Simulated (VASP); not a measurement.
# How number of MPI ranks and plane-wave cutoff change a VASP run on SiC (Moissanite)

Aim: find what the number of MPI ranks and plane-wave cutoff change for SiC (Moissanite), and what they cost. The series runs use r2SCAN. The number of MPI ranks tried: 1 ranks; 2 ranks; 4 ranks; 8 ranks. The plane-wave cutoff tried: ENCUT = 240; ENCUT = 300; ENCUT = 360; ENCUT = 400; ENCUT = 460; ENCUT = 520; ENCUT = 640; ENCUT = 800. The start is a cell from a database of measured crystal structures.

Calculated with VASP 6.6.1; r2SCAN; plane waves and PAW (Si, C).

## (1) The structure

Symmetry: P6_3mc, No. 186, hexagonal system. The conventional cell has a = 3.081 Å, b = 3.081 Å, c = 15.125 Å, α = 90.00°, β = 90.00°, γ = 120.00°. Si has 4 C at 1.88 to 1.90 Å nearest. Si has 4 C at 1.89 Å nearest. Nearest to C lie 4 Si at 1.88 to 1.89 Å. Nearest to C lie 4 Si at 1.89 Å. C has 4 Si at 1.89 to 1.90 Å nearest. Farther neighbours are not listed.

Structure file:

```cif
data_structure
_symmetry_space_group_name_H-M 'P6_3mc'
_symmetry_Int_Tables_number 186
_cell_length_a 3.0810
_cell_length_b 3.0810
_cell_length_c 15.1248
_cell_angle_alpha 90.000
_cell_angle_beta 90.000
_cell_angle_gamma 120.000
_cell_volume 124.34
loop_
_atom_site_label
_atom_site_type_symbol
_atom_site_symmetry_multiplicity
_atom_site_Wyckoff_symbol
_atom_site_fract_x
_atom_site_fract_y
_atom_site_fract_z
_atom_site_occupancy
Si1 Si 2 a 0.00000 0.00000 0.00000 1
Si2 Si 2 b 0.33333 0.66667 0.16640 1
Si3 Si 2 b 0.66667 0.33333 0.33290 1
C1 C 2 b 0.33333 0.66667 0.04120 1
C2 C 2 b 0.66667 0.33333 0.20800 1
C3 C 2 a 0.00000 0.00000 0.37460 1
```

## (2) Number of MPI ranks: 1 ranks

The same run on more MPI ranks shows how well it scales. r2SCAN adds the kinetic-energy density, costs more than a GGA and is run with LASPH.

Input file INCAR:

```
SYSTEM = SiC
PREC = Accurate
ENCUT = 520
EDIFF = 1E-06
NELM = 100
ISMEAR = -1
SIGMA = 0.05
LREAL = .FALSE.
ALGO = Normal
METAGGA = R2SCAN
LASPH = .TRUE.
NBANDS = 36
LORBIT = 11
LWAVE = .FALSE.
LCHARG = .FALSE.
ISIF = 2
```

Input file POSCAR:

```
SiC
1.0
    3.0810000000      0.0000000000      0.0000000000
   -1.5405000000      2.6682242691      0.0000000000
    0.0000000000      0.0000000000     15.1248000000
Si C
6 6
Direct
    0.0000000000      0.0000000000      0.0000000000
    0.0000000000      0.0000000000      0.5000000000
    0.3333333333      0.6666666667      0.1664000000
    0.6666666667      0.3333333333      0.6664000000
    0.6666666667      0.3333333333      0.3329000000
    0.3333333333      0.6666666667      0.8329000000
    0.3333333333      0.6666666667      0.0412000000
    0.6666666667      0.3333333333      0.5412000000
    0.6666666667      0.3333333333      0.2080000000
    0.3333333333      0.6666666667      0.7080000000
    0.0000000000      0.0000000000      0.3746000000
    0.0000000000      0.0000000000      0.8746000000
```

Input file KPOINTS:

```
Automatic mesh
0
Gamma
8 8 2
0 0 0
```

The projector-augmented-wave data sets are Si and C (PBE family, release 64).

On the command line:

```sh
mpirun -np 1 vasp_std
```

What it wrote:

```text
[banner, memory and clock lines left out]
running    1 mpi-ranks, on    1 nodes
 distrk:  each k-point on    1 cores,    1 groups
 distr:  one band on    1 cores,    1 groups

 POSCAR found type information on POSCAR SiC
 POSCAR found :  2 types and      12 ions
|                                                                             |
|               ----> ADVICE to this user running VASP <----                  |
|                                                                             |
|     You enforced a specific xc type in the INCAR file but a different       |
|     [... a line on the potential file left out ...]
|     I HOPE YOU KNOW WHAT YOU ARE DOING!                                     |
|                                                                             |

 LDA part: xc-table for (None), standard interpolation
 POSCAR, INCAR and KPOINTS ok, starting setup
 FFT: planning ... GRIDC
 FFT: planning ... GRID_SOFT
 FFT: planning ... GRID
 WAVECAR not read
 entering main loop
       N       E                     dE             d eps       ncg     rms          rms(c)
DAV:   1     0.102534330237E+03    0.10253E+03   -0.22510E+04  1440   0.123E+03
DAV:   2    -0.121728254170E+03   -0.22426E+03   -0.21046E+03  1916   0.221E+02
DAV:   3    -0.133753371814E+03   -0.12025E+02   -0.11935E+02  1888   0.479E+01
DAV:   4    -0.133926851013E+03   -0.17348E+00   -0.17313E+00  1840   0.659E+00
DAV:   5    -0.133930374860E+03   -0.35238E-02   -0.35207E-02  1840   0.896E-01    0.225E+01
DAV:   6    -0.115695138297E+03    0.18235E+02   -0.25475E+01  1780   0.194E+01    0.127E+01
DAV:   7    -0.115901084009E+03   -0.20595E+00   -0.38234E+00  1928   0.765E+00    0.549E+00
DAV:   8    -0.115954260347E+03   -0.53176E-01   -0.11925E-01  1688   0.177E+00    0.110E+00
DAV:   9    -0.115958118561E+03   -0.38582E-02   -0.17281E-02  1776   0.674E-01    0.292E-01
DAV:  10    -0.115958336075E+03   -0.21751E-03   -0.67189E-04  1816   0.119E-01    0.799E-02
DAV:  11    -0.115958396892E+03   -0.60818E-04   -0.12557E-04  1736   0.689E-02    0.158E-02
DAV:  12    -0.115958396909E+03   -0.17148E-07   -0.73274E-06  1840   0.147E-02
   1 F= -.11595840E+03 E0= -.11595840E+03  d E =-.276955E-10
```

It took 1.9 min on 1 MPI rank of Intel Xeon 6975P-C (Granite Rapids), shared host; peak memory 0.27 GiB.

Lines that name or quote the potential files are left out of all logs, and their timing lines are given in words.

OUTCAR, selected parts (step 2):

```text
ion  position               nearest neighbor table
   1  0.000  0.000  0.000-   7 1.88   7 1.88   7 1.88  12 1.90   3 3.08   3 3.08   3 3.08   6 3.09
                             6 3.09   6 3.09
   2  0.000  0.000  0.500-   8 1.88   8 1.88   8 1.88  11 1.90   4 3.08   4 3.08   4 3.08   5 3.09
                             5 3.09   5 3.09
   3  0.333  0.667  0.166-   9 1.89   9 1.89   9 1.89   7 1.89   1 3.08   1 3.08   1 3.08   5 3.08
                             5 3.08   5 3.08
   4  0.667  0.333  0.666-  10 1.89  10 1.89  10 1.89   8 1.89   2 3.08   2 3.08   2 3.08   6 3.08
                             6 3.08   6 3.08
   5  0.667  0.333  0.333-  11 1.89  11 1.89  11 1.89   9 1.89   3 3.08   3 3.08   3 3.08   2 3.09
                             2 3.09   2 3.09
   6  0.333  0.667  0.833-  12 1.89  12 1.89  12 1.89  10 1.89   4 3.08   4 3.08   4 3.08   1 3.09
                             1 3.09   1 3.09
   7  0.333  0.667  0.041-   1 1.88   1 1.88   1 1.88   3 1.89
   8  0.667  0.333  0.541-   2 1.88   2 1.88   2 1.88   4 1.89
   9  0.667  0.333  0.208-   3 1.89   3 1.89   3 1.89   5 1.89
  10  0.333  0.667  0.708-   4 1.89   4 1.89   4 1.89   6 1.89
  11  0.000  0.000  0.375-   5 1.89   5 1.89   5 1.89   2 1.90
  12  0.000  0.000  0.875-   6 1.89   6 1.89   6 1.89   1 1.90

  LATTYP: Found a hexagonal cell.
 ALAT       =     3.0810000000
 C/A-ratio  =     4.9090555015

 Subroutine GETGRP returns: Found 12 space group operations
 (whereof  6 operations were pure point group operations)

The static configuration has the point symmetry C_3v.
 The point group associated with its full space group is C_6v.

 Found     20 irreducible k-points:

   k-points           NKPTS =     20   k-points in BZ     NKDIM =     20   number of bands    NBANDS=     36

   dimension x,y,z NGX =    24 NGY =   24 NGZ =  112
   dimension x,y,z NGXF=    48 NGYF=   48 NGZF=  224

   ENCUT  =  520.0 eV  38.22 Ry    6.18 a.u.   5.73  5.73 28.12*2*pi/ulx,y,z

   NELECT =      48.0000    total number of electrons

 k-points in reciprocal lattice and weights: Automatic mesh
   0.00000000  0.00000000  0.00000000       0.008
   0.12500000  0.00000000  0.00000000       0.047
   0.25000000  0.00000000  0.00000000       0.047
   0.37500000 -0.00000000  0.00000000       0.047
   0.50000000  0.00000000  0.00000000       0.023
   0.12500000  0.12500000  0.00000000       0.047
   0.25000000  0.12500000  0.00000000       0.094
   0.37500000  0.12500000  0.00000000       0.094
   0.25000000  0.25000000  0.00000000       0.047
[...]
0.25000000  0.25000000  0.50000000       0.047
   0.37500000  0.25000000  0.50000000       0.047

 average (electrostatic) potential at core
       1 -83.3889       2 -83.3889       3 -83.3590       4 -83.3590       5 -83.3072
       6 -83.3072       7 -46.7704       8 -46.7704       9 -46.7072      10 -46.7072
      11 -46.6495      12 -46.6495

 E-fermi :   9.0971

 k-point     1 :       0.0000    0.0000    0.0000
  band No.  band energies     occupation
    ...
     20       7.7142      2.00000
     21       7.7142      2.00000
     22       7.9817      2.00000
     23       8.0160      2.00000
     24       8.0160      2.00000
     25      13.7486      0.00000
     26      13.9264      0.00000
     27      14.3262      0.00000
     28      14.8434      0.00000
     29      14.8953      0.00000
    ...

 k-point     2 :       0.1250    0.0000    0.0000
  band No.  band energies     occupation
    ...
     20       7.0835      2.00000
     21       7.3646      2.00000
     22       7.4606      2.00000
     23       7.8034      2.00000
     24       7.8839      2.00000
     25      13.7838      0.00000
     26      14.1325      0.00000
     27      14.2021      0.00000
     28      14.8538      0.00000
     29      15.0979      0.00000
    ...

 k-point     3 :       0.2500    0.0000    0.0000
  band No.  band energies     occupation
    ...
     20       6.2978      2.00000
     21       6.7903      2.00000
     22       6.8720      2.00000
     23       7.2887      2.00000
     24       7.4540      2.00000
     25      12.1429      0.00000
     26      12.3777      0.00000
     27      12.8893      0.00000
     28      13.5449      0.00000
     29      14.3221      0.00000
    ...

  Total       -0.5537727     -0.5537727     -0.7709318      0.0000000      0.0000000      0.0000000
  in kB       -7.1357304     -7.1357304     -9.9339702      0.0000000      0.0000000      0.0000000
  external PRESSURE =      -8.0684770 kB  Pullay stress =       0.0000000 kB

  energy-cutoff  :      520.00
  volume of cell :      124.34
      direct lattice vectors                 reciprocal lattice vectors
     3.081000000  0.000000000  0.000000000     0.324569945  0.187390545  0.000000000
    -1.540500000  2.668224269  0.000000000     0.000000000  0.374781090  0.000000000
     0.000000000  0.000000000 15.124800000     0.000000000  0.000000000  0.066116577

 POSITION                                       TOTAL-FORCE (eV/Angst)
 -----------------------------------------------------------------------------------
      0.00000      0.00000      0.00000         0.000000     -0.000000     -0.170556
      0.00000      0.00000      7.56240        -0.000000      0.000000     -0.170556
     -0.00000      1.77882      2.51677         0.000000      0.000000      0.002516
      1.54050      0.88941     10.07917        -0.000000     -0.000000      0.002516
      1.54050      0.88941      5.03505         0.000000     -0.000000      0.105804
     -0.00000      1.77882     12.59745        -0.000000      0.000000      0.105804
     -0.00000      1.77882      0.62314         0.000000     -0.000000      0.189267
      1.54050      0.88941      8.18554        -0.000000      0.000000      0.189267
      1.54050      0.88941      3.14596         0.000000      0.000000     -0.046121
     -0.00000      1.77882     10.70836         0.000000      0.000000     -0.046121
      0.00000      0.00000      5.66575         0.000000      0.000000     -0.080910
      0.00000      0.00000     13.22815         0.000000     -0.000000     -0.080910
 -----------------------------------------------------------------------------------
    total drift:                                0.000000      0.000000      0.000206

  FREE ENERGIE OF THE ION-ELECTRON SYSTEM (eV)
  ---------------------------------------------------
  free  energy   TOTEN  =      -115.9583969095 eV

  energy  without entropy=     -115.9583969094  energy(sigma->0) =     -115.95839691

 total charge
# of ion       s       p       d       tot
------------------------------------------
    1        0.702   0.980   0.000   1.681
    2        0.702   0.980   0.000   1.681
    3        0.702   0.978   0.000   1.680
    4        0.702   0.978   0.000   1.680
    5        0.702   0.975   0.000   1.677
    6        0.702   0.975   0.000   1.677
    7        0.850   1.714   0.000   2.564
    8        0.850   1.714   0.000   2.564
    9        0.850   1.713   0.000   2.563
   10        0.850   1.713   0.000   2.563
   11        0.850   1.712   0.000   2.562
   12        0.850   1.712   0.000   2.562
--------------------------------------------------
tot          9.313  16.142   0.000  25.454

[... 3 further parts left out ...]
```

The gap is read on the k-mesh alone, so it is an upper bound where the band edges lie off the mesh. The PAW data sets were made with PBE, which is usual practice but a small mismatch for other functionals.

Numbers from this step:

- electronic steps: 12
- electrons: 48
- bands: 36
- irreducible k points: 20
- symmetry operations: 12
- free energy (TOTEN): -115.9584 eV
- Fermi energy: 9.097 eV
- pressure: -0.8068 GPa
- metallic: no
- valence top at k: 0, 0, 0
- conduction bottom at k: 0.5, 0, 0
- least direct gap at k: 0.5, 0, 0
- gap on the k-mesh: 2.387 eV
- least direct gap on the k-mesh: 3.548 eV

The series starts at -9.6632 eV an atom and -0.81 GPa, after 12 cycles in 1.9 min.

## (3) Number of MPI ranks: 2 ranks

Changes to INCAR since step 2:

```diff
@@ -15,2 +15,3 @@
 LCHARG = .FALSE.
+KPAR = 2
 ISIF = 2
```

POSCAR is that of step 2.

KPOINTS is that of step 2.

On the command line:

```sh
mpirun -np 2 vasp_std
```

What it wrote:

```text
[banner, memory and clock lines left out]
running    2 mpi-ranks, on    1 nodes
[...]
[... a notice as in an earlier step ...]

 LDA part: xc-table for (None), standard interpolation
 POSCAR, INCAR and KPOINTS ok, starting setup
[...]
entering main loop
       N       E                     dE             d eps       ncg     rms          rms(c)
[... 11 cycles as in an earlier step ...]
DAV:  12    -0.115958396909E+03   -0.17000E-07   -0.73274E-06  1840   0.147E-02
   1 F= -.11595840E+03 E0= -.11595840E+03  d E =-.276955E-10
```

It took 55 s on 2 MPI ranks; peak memory 0.51 GiB; 1.8 min of CPU time.

Parts of OUTCAR (step 3):

```text
  Total       -0.5537727     -0.5537727     -0.7709318      0.0000000      0.0000000      0.0000000
  in kB       -7.1357304     -7.1357304     -9.9339703      0.0000000      0.0000000      0.0000000
  external PRESSURE =      -8.0684771 kB  Pullay stress =       0.0000000 kB

 POSITION                                       TOTAL-FORCE (eV/Angst)
 -----------------------------------------------------------------------------------
      0.00000      0.00000      0.00000         0.000000      0.000000     -0.170556
      0.00000      0.00000      7.56240        -0.000000      0.000000     -0.170556
     -0.00000      1.77882      2.51677        -0.000000      0.000000      0.002516
      1.54050      0.88941     10.07917         0.000000      0.000000      0.002516
      1.54050      0.88941      5.03505        -0.000000      0.000000      0.105804
     -0.00000      1.77882     12.59745         0.000000     -0.000000      0.105804
     -0.00000      1.77882      0.62314         0.000000      0.000000      0.189267
      1.54050      0.88941      8.18554        -0.000000      0.000000      0.189267
      1.54050      0.88941      3.14596         0.000000      0.000000     -0.046121
     -0.00000      1.77882     10.70836         0.000000      0.000000     -0.046121
      0.00000      0.00000      5.66575         0.000000      0.000000     -0.080910
      0.00000      0.00000     13.22815        -0.000000      0.000000     -0.080910
 -----------------------------------------------------------------------------------
    total drift:                                0.000000      0.000000      0.000206

  FREE ENERGIE OF THE ION-ELECTRON SYSTEM (eV)
  ---------------------------------------------------
  free  energy   TOTEN  =      -115.9583969094 eV

[... 3 parts as in an earlier step ...]

[... 1 further part left out ...]
[key lines of the parts left out:]
E-fermi :   9.0971
```

Against the first of the series the energy stays within 0.01 meV an atom and the pressure within 0.01 GPa, after 12 cycles in 55 s.

## (4) Number of MPI ranks: 4 ranks

Changes to INCAR since step 3:

```diff
@@ -15,3 +15,3 @@
 LCHARG = .FALSE.
-KPAR = 2
+KPAR = 4
 ISIF = 2
```

POSCAR is that of step 3.

KPOINTS is that of step 3.

On the command line:

```sh
mpirun -np 4 vasp_std
```

What it wrote:

```text
[banner, memory and clock lines left out]
running    4 mpi-ranks, on    1 nodes
[...]
[... a notice as in an earlier step ...]

 LDA part: xc-table for (None), standard interpolation
 POSCAR, INCAR and KPOINTS ok, starting setup
[...]
entering main loop
       N       E                     dE             d eps       ncg     rms          rms(c)
[... 11 cycles as in an earlier step ...]
DAV:  12    -0.115958396909E+03   -0.17042E-07   -0.73274E-06  1840   0.147E-02
   1 F= -.11595840E+03 E0= -.11595840E+03  d E =-.276955E-10
```

Wall time 31 s (4 MPI ranks); peak memory 1.1 GiB; 2 min of CPU time.

From OUTCAR (step 4):

```text
  Total       -0.5537727     -0.5537727     -0.7709318      0.0000000     -0.0000000      0.0000000
  in kB       -7.1357304     -7.1357304     -9.9339703      0.0000000     -0.0000000      0.0000000
  external PRESSURE =      -8.0684770 kB  Pullay stress =       0.0000000 kB

 POSITION                                       TOTAL-FORCE (eV/Angst)
 -----------------------------------------------------------------------------------
      0.00000      0.00000      0.00000         0.000000     -0.000000     -0.170556
      0.00000      0.00000      7.56240         0.000000      0.000000     -0.170556
     -0.00000      1.77882      2.51677         0.000000     -0.000000      0.002516
      1.54050      0.88941     10.07917        -0.000000      0.000000      0.002516
      1.54050      0.88941      5.03505         0.000000     -0.000000      0.105804
     -0.00000      1.77882     12.59745        -0.000000      0.000000      0.105804
     -0.00000      1.77882      0.62314         0.000000     -0.000000      0.189267
      1.54050      0.88941      8.18554        -0.000000      0.000000      0.189267
      1.54050      0.88941      3.14596        -0.000000      0.000000     -0.046121
     -0.00000      1.77882     10.70836         0.000000      0.000000     -0.046121
      0.00000      0.00000      5.66575         0.000000      0.000000     -0.080910
      0.00000      0.00000     13.22815        -0.000000      0.000000     -0.080910
 -----------------------------------------------------------------------------------
    total drift:                                0.000000      0.000000      0.000206

[... 4 parts as in an earlier step ...]

[... 1 further part left out ...]
[key lines of the parts left out:]
E-fermi :   9.0971
```

Against the first of the series the energy stays within 0.01 meV an atom and the pressure within 0.01 GPa, after 12 cycles in 31 s.

[end of part 1 of 3]

[Lines on the potential files, build, host, timing and source positions are cut from VASP's logs without a mark.]

[Logs are printed without paths, hosts, clocks, repeated set-up lines and the standing remarks that a program may print on its own settings, such as how far it seeks lower states.]

[Hosts, paths, dates, database ids (printed as entryN), source tags and the programs' standing remarks are cut or masked in the printed files.]

[A measured line is paired with the nearest computed mode of its activity, which favours agreement.]

[In band tables of VASP the shares of atoms and orbitals are scaled to a sum of 1 inside the atoms' spheres.]
